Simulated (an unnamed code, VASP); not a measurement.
# AlAs in two plane-wave programs

Aim: how closely do two programs agree when they are given the same cell, functional and k mesh? The cell is generated by rule, not measured, and may not be a known phase. The structure shown is the end of the unnamed-code relaxation below.

Program: the unnamed code. Level of theory: plane waves, with VASP 6.6.1 beside it; PBE. Results are calculated unless marked as measured.

## 1. The structure

Symmetry: I-4m2, No. 119, tetragonal system. The conventional cell has a = 4.066 Å, b = 4.066 Å, c = 5.704 Å, α = 90.00°, β = 90.00°, γ = 90.00°. Nearest to Al lie 4 As at 2.48 Å. Nearest to As lie 4 Al at 2.48 Å. Farther neighbours are not listed.

As a file:

```cif
data_structure
_symmetry_space_group_name_H-M 'P 1'
_symmetry_Int_Tables_number 1
_cell_length_a 4.0660
_cell_length_b 4.0660
_cell_length_c 5.7041
_cell_angle_alpha 90.000
_cell_angle_beta 90.000
_cell_angle_gamma 90.000
_cell_volume 94.30
loop_
_atom_site_label
_atom_site_type_symbol
_atom_site_fract_x
_atom_site_fract_y
_atom_site_fract_z
_atom_site_occupancy
Al1 Al 0.00000 0.00000 0.00000 1
Al2 Al 0.50000 0.50000 0.50000 1
As3 As 0.50000 0.00000 0.25000 1
As4 As 0.00000 0.50000 0.75000 1
```

## 2. The unnamed code: relaxation, PBE

The unnamed code runs on its default PAW (the set named soft_2) files.

This run makes the geometry at which the two programs are then compared.

File input.yaml:

```yaml
crystal:
  lattice:
    - [4.066, 0.0, 0.0]
    - [0.0, 4.066, 0.0]
    - [0.0, 0.0, 5.7158653588]
  atoms:
    - { symbol: Al, position: [0.0, 0.0, 0.0] }
    - { symbol: As, position: [0.5, 0.0, 0.25] }
    - { symbol: Al, position: [0.5, 0.5, 0.5] }
    - { symbol: As, position: [0.0, 0.5, 0.75] }
kpoints:
  mp_grid: { grid: [6, 6, 4] }
scf:
  occupations: { method: fixed }
  max_iter: 120
hamiltonian:
  xc: pbe
output: {}
relax:
  f_tol: 0.01
  max_steps: 40
  cell: { fix: [a, b, angles] }
```

Command:

```console
$ dft run input.yaml --threads 4 --pin off --max-ram 16384MiB --backend cpu --events-out ev --progress --plain --runs-dir out
```

Numbers of over 12 decimals in the logs are rounded to 6 here.

The program printed:

```text
Engine: dft, aarch64-unknown-linux-gnu
Pseudopotentials: kind: paw
Pseudopotential: Al, paw, valence charge 3, recommended cutoff 420 eV (normal), Al.paw
Pseudopotential: As, paw, valence charge 15, recommended cutoff 420 eV (normal), As.paw
Functional definition: PBE
  parameter kappa = 0.804
  parameter beta = 0.066725
  exchange = pbe_x(kappa = kappa, mu = beta*pi^2/3)
  correlation = pbe_c(beta = beta)
Crystal: 4 atoms, lattice volume = 94.497 Å³
Basis set: ecut = 420 eV, 1875 PW (Γ), exchange–correlation on 60×60×80 points (8 copies of the dense FFT grid, shifted against one another)
Bands: 22, of which v1, the nominal top of the filled ones, is band 18 counted from 1 (17 counted from 0)
Symmetry: 16 space group operations
Space group: I-4m2 (ITA 119), of the structure as read, at distance tolerance 4.6e-5 Å
k-points: 30 of 144 (time reversal used)
Non-local potential: Al, projectors of the file, l = 0: 2, l = 1: 2, l = 2: 1
Non-local potential: As, projectors of the file, l = 0: 2, l = 1: 2, l = 2: 3, l = 3: 1
PAW form: soft (Blöchl's): semilocal exchange-correlation on the pseudo side does not see the compensation charge
PAW one-centre angular grid: Al, 110 points (default); XC on 64 Gauss nodes
PAW one-centre angular grid: As, 590 points (default); XC on 64 Gauss nodes
Initial density: superposition of atomic densities (neutral atoms: chi_scale 0, normalization atom), corrected by the library's trained network
Initial wavefunctions: pseudopotential atomic-orbital guess
Functional: x = pbe(κ = 0.804, μ = 0.219515), c = pbe(β = 0.066725)
SCF iter   1: F=—  HF=-10789.224869 eV  |F-HF|=—  |Δ(HF+E_count)|=         —  Δρ=1.75e-3  dr2=5.56e-3  ethr=1.77e-3  ⟨swp⟩=5.0  Hψ=2688  notcnv=0  defer=53
preconditioner: auto → Resta (q_TF=auto, 2.323 Å⁻¹)  ε∞=4.4  [insulator: Δε(μ)=1.448 eV  Ē_g=8.235 eV  n_scr=20 (ndim 8)  ℏωp=15.3 eV  f_vac=0.009  ε∞_Penn≈4.4]
SCF iter   2: F=—  HF=-10789.223223 eV  |F-HF|=—  |Δ(HF+E_count)|=   1.65e-3  Δρ=9.09e-4  dr2=1.53e-3  ethr=1.54e-5  ⟨swp⟩=2.0  Hψ=1001  notcnv=0  defer=59
SCF iter   3: F=—  HF=-10789.223014 eV  |F-HF|=—  |Δ(HF+E_count)|=   2.09e-4  Δρ=2.03e-4  dr2=6.00e-5  ethr=4.26e-6  ⟨swp⟩=2.0  Hψ=954  notcnv=0  defer=60
SCF iter   4: F=—  HF=-10789.223129 eV  |F-HF|=—  |Δ(HF+E_count)|=   1.15e-4  Δρ=9.44e-5  dr2=1.59e-5  ethr=1.67e-7  ⟨swp⟩=2.0  Hψ=1200  notcnv=0  defer=20
SCF iter   5: F=—  HF=-10789.223105 eV  |F-HF|=—  |Δ(HF+E_count)|=   2.39e-5  Δρ=3.80e-5  dr2=1.85e-6  ethr=4.41e-8  ⟨swp⟩=2.0  Hψ=1200  notcnv=0  defer=13
SCF iter   6: F=—  HF=-10789.223108 eV  |F-HF|=—  |Δ(HF+E_count)|=   3.23e-6  Δρ=1.11e-5  dr2=1.10e-7  ethr=5.14e-9  ⟨swp⟩=2.0  Hψ=1200  notcnv=0  defer=21
SCF iter   7: F=-10789.223109 eV  HF=-10789.223109 eV  |F-HF|=5.80e-9  |Δ(HF+E_count)|=   1.10e-7  Δρ=1.47e-6  dr2=2.08e-9  ethr=2.78e-10  ⟨swp⟩=4.0  Hψ=2108  notcnv=0
SCF 1 converged in 7 iterations: F = -10789.223109 eV  dr2 = 2.08e-9
  greatest PAW one-centre occupation: 0.999 electrons in one spin orbital (limit 2), on the As atom at site 3 (counted from 0), in its partial waves of l = 2
relax step   1: F+E_penalty+E_count = -10789.22310853 eV  Δ(F+E_penalty+E_count) = +0.000e0 eV  max|allowed force component| = 7.936e-17 eV/Å  Δτ_max = 0.0000 Å  P = -0.358 GPa  Ω = 94.497 Å³  fix = [a, b, alpha, beta, gamma]  reactions: a -0.430, b -0.430 GPa  (7 SCF iters, dr2 threshold 1.00e-7 eV, accepted)
[...]
relax step   2: F+E_penalty+E_count = -10789.22327611 eV  Δ(F+E_penalty+E_count) = -1.676e-4 eV  max|allowed force component| = 1.071e-16 eV/Å  Δτ_max = 0.0000 Å  P = -0.222 GPa  Ω = 94.302 Å³  energy of the carried Pulay correction = +3.375e-5 eV  fix = [a, b, alpha, beta, gamma]  reactions: a -0.330, b -0.330 GPa  (4 SCF iters, dr2 threshold 1.16e-7 eV, accepted)
[...]
relax step   3: F+E_penalty+E_count = -10789.22323968 eV  Δ(F+E_penalty+E_count) = +3.644e-5 eV  max|allowed force component| = 9.872e-17 eV/Å  Δτ_max = 0.0000 Å  P = -0.223 GPa  Ω = 94.302 Å³  fix = [a, b, alpha, beta, gamma]  reactions: a -0.331, b -0.331 GPa  stress off target by 5.94e-3 GPa on what of the cell is left free  SCF on the basis re-selected at this cell (its energy is not comparable with the rows above)  (6 SCF iters)
basis re-selected at this cell: Δ(F+E_penalty+E_count) = +3.644e-5 eV, ΔP = -0.001 GPa vs the last step (what re-selecting the basis moved, of the pressure what is left beyond the Pulay correction that the steps carried, after the strain that the cell walked since its last selection, with what the two solves' SCF thresholds leave and, on support functions, any second-order correction that the steps lacked; it is no m [...]
SCF converged after 6 iterations
Free energy (F): -10789.223240 eV
Harris-Foulkes:  -10789.223240 eV  (|F-HF|=9.09e-12)
Internal energy: -10789.223240 eV  (E = F + TS)
E sigma→0 (E₀):  -10789.223240 eV
Fermi energy:    5.974676 eV
--- Per-component energies (eV) ---
  E_band       = -546.218878
  E_kinetic    = 251.396695
  E_local      = -4287.210983  (includes V_loc(G=0)·N_el)
  E_nonlocal   = -1320.107675
  E_hartree    = 2285.090310
  E_xc         = -237.192714
  E_vxc        = -215.559121  (∫ρ·V_xc dr)
  E_paw        = -4606.090067  (= ΣΔE_a)
  E_vpaw       = 455.081603  (= ΣTr[D̂ρ^β])
  E_aug_tail   = 0.000013  (compensation charges beyond the density's cutoff)
  E_ewald      = -2875.108819
  E_smearing   = -0.000000  (= −TS)
  E_closure    = 0.000000  (closes the sum)
  Σ components = -10789.223240   (vs F -10789.223240, Δ=0.00e0)
--- Forces (eV/Å), atoms counted from 1 ---
  atom   1  Al    -0.00000000    -0.00000000     0.00000000
  atom   2  As     0.00000000    -0.00000000    -0.00000000
  atom   3  Al    -0.00000000    -0.00000000     0.00000000
  atom   4  As     0.00000000     0.00000000    -0.00000000
  max |Σ_I F_I| component: 3.34e-16 eV/Å
--- Stress (GPa, compression-positive) ---
       -0.330922       0.000000       0.000000
        0.000000      -0.330922       0.000000
        0.000000       0.000000      -0.005941
  P = ⅓ Tr σ = -0.2226 GPa (-2.226 kbar)
--- Relaxed structure (2 steps of the walk, 2 accepted, 1 SCFs on fresh bases) ---
  F+E_penalty+E_count = -10789.22323968 eV   max|allowed force component| = 9.872e-17 eV/Å   (the final SCF, on the basis selected at the relaxed cell)
  cell:  # Å, volume = 94.3018 Å³
    - [4.066, 0.0, 0]
    - [0.0, 4.066, 0]
    - [0, 0, 5.704077]
  atoms:
    - { symbol: Al, position: [0, 0, 0] }
    - { symbol: As, position: [0.500000, 0, 0.25] }
    - { symbol: Al, position: [0.500000, 0.500000, 0.5] }
    - { symbol: As, position: [0, 0.500000, 0.75] }
```

It took 4.3 s on 4 threads of Arm Neoverse V1, shared host; peak memory 0.37 GiB.

## 3. VASP: single point, PBE

The same cell, functional and mesh now go to VASP, with its own data sets.

Lines of VASP's logs that name or quote its potential files are left out.

File INCAR:

```
SYSTEM = AlAs
PREC = Accurate
ENCUT = 500
EDIFF = 1E-06
NELM = 120
ISMEAR = 0
SIGMA = 0.01
LREAL = .FALSE.
ALGO = Normal
GGA = PE
NBANDS = 14
LORBIT = 11
LWAVE = .FALSE.
LCHARG = .FALSE.
ISIF = 2
LASPH = .TRUE.
GGA_COMPAT = .FALSE.
EFERMI = MIDGAP
```

File POSCAR:

```
AlAs
1.0
    4.0660000000      0.0000000000      0.0000000000
    0.0000000000      4.0660000000      0.0000000000
    0.0000000000      0.0000000000      5.7040769852
Al As
2 2
Direct
    0.0000000000      0.0000000000      0.0000000000
    0.5000000000      0.5000000000      0.5000000000
    0.5000000000      0.0000000000      0.2500000000
    0.0000000000      0.5000000000      0.7500000000
```

File KPOINTS:

```
Automatic mesh
0
Gamma
6 6 4
0 0 0
```

PAW data sets: Al and As (PBE family, release 64).

Command:

```console
$ mpirun -np 1 vasp_std
```

The program printed:

```text
[banner, memory and clock lines left out]
running    1 mpi-ranks, on    1 nodes
 distrk:  each k-point on    1 cores,    1 groups
 distr:  one band on    1 cores,    1 groups

 POSCAR found type information on POSCAR AlAs
 POSCAR found :  2 types and       4 ions
 LDA part: xc-table for (Slater+PW92), standard interpolation
 POSCAR, INCAR and KPOINTS ok, starting setup
 FFT: planning ... GRIDC
 FFT: planning ... GRID_SOFT
 FFT: planning ... GRID
 WAVECAR not read
 entering main loop
       N       E                     dE             d eps       ncg     rms          rms(c)
DAV:   1     0.408377332223E+02    0.40838E+02   -0.54631E+03   848   0.858E+02
DAV:   2    -0.155700950939E+02   -0.56408E+02   -0.51317E+02  1164   0.129E+02
DAV:   3    -0.191487955512E+02   -0.35787E+01   -0.35467E+01  1104   0.331E+01
DAV:   4    -0.191991232958E+02   -0.50328E-01   -0.50317E-01   966   0.471E+00
DAV:   5    -0.192000990958E+02   -0.97580E-03   -0.97577E-03  1196   0.683E-01    0.440E+00
DAV:   6    -0.188292378445E+02    0.37086E+00   -0.50512E-01   972   0.329E+00    0.254E+00
DAV:   7    -0.187690130095E+02    0.60225E-01   -0.25847E-01  1008   0.238E+00    0.887E-01
DAV:   8    -0.187699989447E+02   -0.98594E-03   -0.14832E-02   888   0.697E-01    0.156E-01
DAV:   9    -0.187704007381E+02   -0.40179E-03   -0.66375E-04  1080   0.169E-01    0.805E-02
DAV:  10    -0.187706386223E+02   -0.23788E-03   -0.36925E-04   882   0.117E-01    0.214E-02
DAV:  11    -0.187706350850E+02    0.35373E-05   -0.24746E-05  1020   0.255E-02    0.105E-02
DAV:  12    -0.187706360620E+02   -0.97700E-06   -0.25260E-06   924   0.102E-02
   1 F= -.18770636E+02 E0= -.18770636E+02  d E =0.000000E+00
```

Parts of OUTCAR (step 3):

```text
ion  position               nearest neighbor table
   1  0.000  0.000  0.000-   3 2.48   4 2.48   4 2.48   3 2.48
   2  0.500  0.500  0.500-   3 2.48   4 2.48   3 2.48   4 2.48
   3  0.500  0.000  0.250-   1 2.48   2 2.48   2 2.48   1 2.48
   4  0.000  0.500  0.750-   1 2.48   2 2.48   1 2.48   2 2.48

  LATTYP: Found a simple tetragonal cell.
 ALAT       =     4.0660000000
 C/A-ratio  =     1.4028718606

 Subroutine GETGRP returns: Found  8 space group operations
 (whereof  8 operations were pure point group operations)

The static configuration has the point symmetry D_2d.

 Found     30 irreducible k-points:

   k-points           NKPTS =     30   k-points in BZ     NKDIM =     30   number of bands    NBANDS=     14

   dimension x,y,z NGX =    30 NGY =   30 NGZ =   42
   dimension x,y,z NGXF=    60 NGYF=   60 NGZF=   84

   ENCUT  =  500.0 eV  36.75 Ry    6.06 a.u.   7.41  7.41 10.40*2*pi/ulx,y,z

   NELECT =      16.0000    total number of electrons

 k-points in reciprocal lattice and weights: Automatic mesh
   0.00000000  0.00000000  0.00000000       0.007
   0.16666667  0.00000000  0.00000000       0.028
   0.33333333  0.00000000  0.00000000       0.028
   0.50000000  0.00000000  0.00000000       0.014
   0.16666667  0.16666667  0.00000000       0.028
   0.33333333  0.16666667  0.00000000       0.056
   0.50000000  0.16666667  0.00000000       0.028
   0.33333333  0.33333333  0.00000000       0.028
   0.50000000  0.33333333  0.00000000       0.028
[...]
0.50000000  0.33333333  0.50000000       0.028
   0.50000000  0.50000000  0.50000000       0.007

 average (electrostatic) potential at core
       1 -76.5683       2 -76.5683       3 -49.9099       4 -49.9099

 E-fermi :   4.3153

 k-point     1 :       0.0000    0.0000    0.0000
  band No.  band energies     occupation
    ...
      4       1.4423      2.00000
      5       1.4423      2.00000
      6       3.5525      2.00000
      7       3.5525      2.00000
      8       3.5904      2.00000
      9       5.0401      0.00000
     10       5.3191      0.00000
     11       5.8044      0.00000
     12       7.7769      0.00000
     13       7.7903      0.00000
    ...

 k-point     2 :       0.1667    0.0000    0.0000
  band No.  band energies     occupation
    ...
      4       0.6916      2.00000
      5       1.6042      2.00000
      6       2.0726      2.00000
      7       3.1012      2.00000
      8       3.4867      2.00000
      9       5.5024      0.00000
     10       6.3689      0.00000
     11       7.0533      0.00000
     12       7.8079      0.00000
     13       7.9602      0.00000
    ...

 k-point     3 :       0.3333    0.0000    0.0000
  band No.  band energies     occupation
    ...
      4       0.2149      2.00000
      5       0.3116      2.00000
      6       1.9780      2.00000
      7       2.0537      2.00000
      8       3.2065      2.00000
      9       6.1169      0.00000
     10       7.0251      0.00000
     11       8.2563      0.00000
     12       8.4679      0.00000
     13       9.3527      0.00000
    ...

  Total       -0.0994708     -0.0994708      0.0908683      0.0000000      0.0000000      0.0000000
  in kB       -1.6899967     -1.6899967      1.5438418      0.0000000      0.0000000      0.0000000
  external PRESSURE =      -0.6120506 kB  Pullay stress =       0.0000000 kB

  energy-cutoff  :      500.00
  volume of cell :       94.30
      direct lattice vectors                 reciprocal lattice vectors
     4.066000000  0.000000000  0.000000000     0.245941958  0.000000000  0.000000000
     0.000000000  4.066000000  0.000000000     0.000000000  0.245941958  0.000000000
     0.000000000  0.000000000  5.704076985     0.000000000  0.000000000  0.175313202

 POSITION                                       TOTAL-FORCE (eV/Angst)
 -----------------------------------------------------------------------------------
      0.00000      0.00000      0.00000         0.000000     -0.000000     -0.000000
      2.03300      2.03300      2.85204        -0.000000      0.000000      0.000000
      2.03300      0.00000      1.42602         0.000000     -0.000000     -0.000000
      0.00000      2.03300      4.27806         0.000000      0.000000     -0.000000
 -----------------------------------------------------------------------------------
    total drift:                                0.000000     -0.000000     -0.000000

  FREE ENERGIE OF THE ION-ELECTRON SYSTEM (eV)
  ---------------------------------------------------
  free  energy   TOTEN  =       -18.7706360620 eV

  energy  without entropy=      -18.7706360620  energy(sigma->0) =      -18.77063606

 total charge
# of ion       s       p       d       tot
------------------------------------------
    1        0.403   0.355   0.000   0.758
    2        0.403   0.355   0.000   0.758
    3        1.194   1.656   0.023   2.873
    4        1.194   1.656   0.023   2.873
--------------------------------------------------
tot          3.195   4.022   0.046   7.263

[... 3 further parts left out ...]
```

The run ends at a pressure of -0.06 GPa.

## 4. Differences

Known differences besides the potentials themselves: fixed occupations in the unnamed code, narrow Gaussian smearing in VASP; the data sets hold 36 valence electrons in the unnamed code (on its default PAW (the set named soft_2) files) and 16 in VASP; the cutoff is 420 eV in the unnamed code and 500 eV in VASP; the unnamed code's pressure holds a Pulay correction, VASP's none. Total energies have different zeros and are not compared.

Both answers:

```csv
quantity,unnamed code,VASP,difference
pressure (GPa),-0.22,-0.06,-0.16
gap on the k mesh (eV),1.459,1.450,+0.009
```

A gap on the mesh is an upper bound, since the band edges may lie between its points.

## 5. What came out

```
difference in gap on the k mesh (single point, PBE) : 0.0090 eV
```

In words: The difference in gap on the k mesh is 0.0090 eV (single point, PBE), within the 0.08 eV picked in this series as the mark of a large difference. The data sets hold unlike numbers of valence electrons (36 in the unnamed code and 16 in VASP), so part of the differences may come from the potentials. Such differences can come from data sets, numerical settings and the points named under the comparisons, not from the functional's error against experiment.

[Lines on the potential files, build, host, timing and source positions are cut from VASP's logs without a mark.]

[Logs are printed without paths, hosts, clocks, repeated set-up lines and the standing remarks that a program may print on its own settings, such as how far it seeks lower states.]

[Hosts, paths, dates, database ids (printed as entryN), source tags and the programs' standing remarks are cut or masked in the printed files.]

[VASP runs that did not converge can be left out without a line of their own.]
